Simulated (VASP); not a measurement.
Calculation: PBEsol GGA, VASP's PBE PAW potentials (set 64) (plane waves; VASP).

Input for VASP

INCAR:
```
SYSTEM = K3IO
PREC = Accurate
ENCUT = 520
EDIFF = 1E-6
NELM = 100
ALGO = Normal
LREAL = .FALSE.
LASPH = .TRUE.
ISMEAR = 0
SIGMA = 0.05
GGA = PS
LMAXMIX = 4
LWAVE = .FALSE.
LCHARG = .FALSE.
IBRION = 2
ISIF = 3
NSW = 60
EDIFFG = -0.02
```

### POSCAR
```
K3IO
1.0
  5.2794164172   0.0000000000   0.0000000000
  0.0000000000   5.2794164172   0.0000000000
  0.0000000000   0.0000000000   5.2794164172
K I O
3 1 1
direct
  0.5000000000   0.0000000000   0.0000000000
  0.0000000000   0.5000000000   0.0000000000
  0.0000000000   0.0000000000   0.5000000000
  0.5000000000   0.5000000000   0.5000000000
  0.0000000000   0.0000000000   0.0000000000
```

**KPOINTS**
```
Automatic mesh
0
Gamma
4 4 4
0 0 0
```

POTCAR, in this order: K_sv I O (PBE.64 set). Program: vasp_std.

Unless said otherwise, spin-orbit coupling is left out, though it shifts the bands of the heavy elements here.

Task: What does the run give for the energy per atom (σ→0), volume per atom, band gap (on the k-mesh)?

Result: 
```yaml
energy per atom (σ→0): -3.332 eV/atom
band gap (on the k-mesh): 1.08 eV
volume_per_atom: 29.33 Å³/atom
```

**OSZICAR**
```
...
DAV:   1    -0.166625024035E+02   -0.30975E-02   -0.69334E-02   480   0.218E+00    0.348E-01
DAV:   2    -0.166602684085E+02    0.22340E-02   -0.11319E-02   496   0.687E-01    0.139E-01
DAV:   3    -0.166597490496E+02    0.51936E-03   -0.19574E-03   536   0.292E-01    0.114E-01
DAV:   4    -0.166596651076E+02    0.83942E-04   -0.51273E-04   672   0.120E-01    0.842E-02
DAV:   5    -0.166596876418E+02   -0.22534E-04   -0.48100E-05   816   0.378E-02    0.219E-02
DAV:   6    -0.166596918037E+02   -0.41619E-05   -0.48985E-05   776   0.374E-02    0.616E-03
DAV:   7    -0.166596925617E+02   -0.75804E-06   -0.28244E-06   464   0.783E-03
   2 F= -.16659693E+02 E0= -.16659693E+02  d E =-.288015E-03
```

The structure comes from a computed database's K3IO entry (Pm-3m); how it stands against other phases isn't given here. This run relaxes it. Symmetry was kept, so distortions that lower it aren't found. The start is the result of an earlier pass.
